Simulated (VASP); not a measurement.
Calculation: PBE GGA, VASP's PBE PAW potentials (set 64) (plane waves; VASP).

The input files of a VASP run:

### INCAR
```
ALGO = Normal
EDIFF = 1E-6
ENCUT = 520
GGA = PE
ISIF = 2
ISMEAR = -1
LASPH = .TRUE.
LCHARG = .FALSE.
LMAXMIX = 6
LREAL = .FALSE.
LWAVE = .FALSE.
NELM = 100
PREC = Accurate
SIGMA = 0.5
SYSTEM = PtF2
```

File KPOINTS:
```
Regular mesh
0
G
8 8 8
0 0 0
```

### POSCAR
```
PtF2
2.2625510
  0.0000000000   1.0000000000   1.0000000000
  1.0000000000   0.0000000000   1.0000000000
  1.0000000000   1.0000000000   0.0000000000
Pt F
1 2
Cart
  0.0000000000   0.0000000000   0.0000000000
  0.5000000000   0.5000000000   0.5000000000
  1.5000000000   1.5000000000   1.5000000000
```

POTCAR, in this order: Pt F (PBE.64 set). Program: vasp_std.

The resulting files:

**OSZICAR**
```
       N       E                     dE             d eps       ncg     rms          rms(c)
DAV:   1     0.172283578236E+03    0.17228E+03   -0.15357E+04   936   0.155E+03
DAV:   2     0.191525256720E+00   -0.17209E+03   -0.16875E+03  1144   0.363E+02
DAV:   3    -0.485319125839E+01   -0.50447E+01   -0.50354E+01  1056   0.664E+01
DAV:   4    -0.487338014881E+01   -0.20189E-01   -0.20188E-01  1216   0.433E+00
DAV:   5    -0.487349013518E+01   -0.10999E-03   -0.10998E-03  1080   0.296E-01    0.610E+01
DAV:   6    -0.381938835512E+01    0.10541E+01   -0.31455E+00   984   0.220E+01    0.387E+01
DAV:   7    -0.377883572639E+01    0.40553E-01   -0.46570E-01   944   0.733E+00    0.810E+00
DAV:   8    -0.377244244693E+01    0.63933E-02   -0.10706E-02  1056   0.126E+00    0.520E-01
DAV:   9    -0.377043472036E+01    0.20077E-02   -0.83938E-03   984   0.787E-01    0.254E-01
DAV:  10    -0.377043130832E+01    0.34120E-05   -0.90552E-05  1128   0.120E-01    0.104E-01
DAV:  11    -0.377043981311E+01   -0.85048E-05   -0.25013E-05   992   0.572E-02    0.552E-02
DAV:  12    -0.377043893905E+01    0.87407E-06   -0.90490E-07   808   0.123E-02
   1 F= -.37704389E+01 E0= -.31034504E+01  d E =-.133398E+01
```

**OUTCAR**
```
------------------------ aborting loop because EDIFF is reached ----------------------------------------
  FORCE on cell =-STRESS in cart. coord.  units (eV):
  Direction    XX          YY          ZZ          XY          YZ          ZX
  --------------------------------------------------------------------------------------
  Total       36.5621612     36.5621612     36.5621612     -0.0000000      0.0000000     -0.0000000
  in kB     2528.8164811   2528.8164811   2528.8164811     -0.0000000      0.0000000     -0.0000000
  external PRESSURE =    2528.8164811 kB  Pullay stress =       0.0000000 kB
  volume of cell :       23.16
      direct lattice vectors                 reciprocal lattice vectors
     0.000000000  2.262551000  2.262551000    -0.220989494  0.220989494  0.220989494
     2.262551000  0.000000000  2.262551000     0.220989494 -0.220989494  0.220989494
     2.262551000  2.262551000  0.000000000     0.220989494  0.220989494 -0.220989494
 POSITION                                       TOTAL-FORCE (eV/Angst)
 -----------------------------------------------------------------------------------
      0.00000      0.00000      0.00000        -0.000000     -0.000000     -0.000000
      1.13128      1.13128      1.13128        -0.000000     -0.000000     -0.000000
      3.39383      3.39383      3.39383         0.000000      0.000000      0.000000
 -----------------------------------------------------------------------------------
    total drift:                                0.000000      0.000000      0.000000
  FREE ENERGIE OF THE ION-ELECTRON SYSTEM (eV)
  ---------------------------------------------------
  free  energy   TOTEN  =        -3.7704389390 eV

  energy  without entropy=       -2.4364619306  energy(sigma->0) =       -3.10345043
```
(Selected blocks of OUTCAR.)

The structure was generated: PtF2 was put into the fluorite type (Fm-3m), which need not be its known phase. The cell was not relaxed at this level and is strongly compressed: the pressure is about 253 GPa, so the energy is not that of PtF2 at its equilibrium volume. The run is not spin-polarised, and no magnetic state was tried. The k-mesh is coarse (spacing up to 0.30 per Å, 2π included), so the numbers may not be converged in it. The run is one of a series of settings (ISMEAR = -1, SIGMA = 0.5 against the base run), some of them coarse on purpose.
